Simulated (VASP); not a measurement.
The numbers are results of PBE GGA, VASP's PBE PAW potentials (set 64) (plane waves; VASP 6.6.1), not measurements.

VASP ran on this input.

INCAR:
```
SYSTEM = TiN
PREC = Accurate
ENCUT = 520
EDIFF = 1E-7
NELM = 100
ALGO = Normal
LREAL = .FALSE.
LASPH = .TRUE.
ISMEAR = 0
SIGMA = 0.05
GGA = PE
LMAXMIX = 4
LWAVE = .FALSE.
LCHARG = .FALSE.
LORBIT = 11
ICHARG = 11
```

**KPOINTS**
```
k-points along high-symmetry lines
15
Line-mode
Reciprocal
  0.000000   0.000000   0.000000 ! GAMMA
  0.500000   0.000000   0.500000 ! X

  0.500000   0.000000   0.500000 ! X
  0.625000   0.250000   0.625000 ! U

  0.375000   0.375000   0.750000 ! K
  0.000000   0.000000   0.000000 ! GAMMA

  0.000000   0.000000   0.000000 ! GAMMA
  0.500000   0.500000   0.500000 ! L

  0.500000   0.500000   0.500000 ! L
  0.500000   0.250000   0.750000 ! W

  0.500000   0.250000   0.750000 ! W
  0.500000   0.000000   0.500000 ! X
```

**POSCAR**
```
TiN
1
   -0.0000000000     2.1243941029     2.1243941029
    2.1243941029    -0.0000000000     2.1243941029
    2.1243941029     2.1243941029     0.0000000000
Ti N
1 1
Direct
  0.0000000000   0.0000000000   0.0000000000
  0.5000000000   0.5000000000   0.5000000000
```

POTCAR, in this order: Ti_sv N (PBE.64 set). Program: vasp_std. Read from the step before: CHGCAR.

Output of the run:

### OSZICAR
```
       N       E                     dE             d eps       ncg     rms          rms(c)
DAV:   1     0.135025969342E+03    0.13503E+03   -0.91755E+03  2160   0.172E+03
DAV:   2    -0.653538297824E+01   -0.14156E+03   -0.13631E+03  2328   0.412E+02
DAV:   3    -0.169248073364E+02   -0.10389E+02   -0.95514E+01  3024   0.105E+02
DAV:   4    -0.173733435524E+02   -0.44854E+00   -0.43414E+00  2784   0.177E+01
DAV:   5    -0.173893091384E+02   -0.15966E-01   -0.15238E-01  2916   0.301E+00
DAV:   6    -0.173896751132E+02   -0.36597E-03   -0.36562E-03  2716   0.358E-01
DAV:   7    -0.173896816245E+02   -0.65113E-05   -0.65094E-05  3016   0.423E-02
DAV:   8    -0.173896817180E+02   -0.93502E-07   -0.94756E-07  2200   0.448E-03
   1 F= -.17389682E+02 E0= -.17388005E+02  d E =-.335281E-02
```

File OUTCAR:
```
 val. band max:       10.7915078216   @ k =   0.0268   0.0268   0.0536

 cond. band min:      10.8128127243   @ k =   0.0357   0.0357   0.0357



 k-point     1 :       0.0000    0.0000    0.0000
  band No.  band energies     occupation
      1     -46.4986      2.00000
      2     -22.4816      2.00000
      3     -22.4816      2.00000
      4     -22.4816      2.00000
      5      -5.6905      2.00000
      6       9.3434      2.00000
      7       9.3434      2.00000
      8       9.3434      2.00000
      9      10.7700      1.51077
     10      10.7700      1.51076
     11      10.7700      1.51076
     12      11.9526      0.00000

 k-point     2 :       0.0357    0.0000    0.0357
  band No.  band energies     occupation
      1     -46.4970      2.00000
      2     -22.4895      2.00000
      3     -22.4841      2.00000
      4     -22.4841      2.00000
      5      -5.6576      2.00000
      6       9.0335      2.00000
      7       9.2422      2.00000
      8       9.2422      2.00000
      9      10.7307      1.92887
     10      10.9078      0.00135
     11      10.9078      0.00135
     12      11.9647      0.00000

 k-point     3 :       0.0714    0.0000    0.0714
  band No.  band energies     occupation
      1     -46.4924      2.00000
      2     -22.5125      2.00000
      3     -22.4915      2.00000
      4     -22.4915      2.00000
      5      -5.5616      2.00000
      6       8.3587      2.00000
      7       9.0189      2.00000
      8       9.0189      2.00000
      9      10.6165      2.00000
     10      11.2378      0.00000
     11      11.2378      0.00000
     12      12.0006      0.00000

 k-point     4 :       0.1071    0.0000    0.1071
  band No.  band energies     occupation
      1     -46.4850      2.00000
      2     -22.5490      2.00000
      3     -22.5035      2.00000
      4     -22.5035      2.00000
      5      -5.4108      2.00000
      6       7.5959      2.00000
      7       8.7735      2.00000
...
```

The density is held fixed in this step, so its total energy and stress have no physical meaning.

The compound is TiN in the rock salt structure. It was relaxed first. The electron count is odd and the run is not spin-polarised, which forces a metal.
